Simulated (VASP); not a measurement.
Calculation: LDA (Ceperley-Alder, Perdew-Zunger), VASP's LDA PAW potentials (set 64) (plane waves; VASP).

Gaps are without spin-orbit coupling.

Question: Order these relaxed crystals by band gap, smallest first: WN2, P-6m2 (187); SnS2, P6_3mc (186); BaBrF, P4/nmm (129); LiBr, Fm-3m (225).

Answer: SnS2, P6_3mc (186) (0.87 eV), WN2, P-6m2 (187) (1.21 eV), BaBrF, P4/nmm (129) (4.54 eV), LiBr, Fm-3m (225) (5.17 eV)
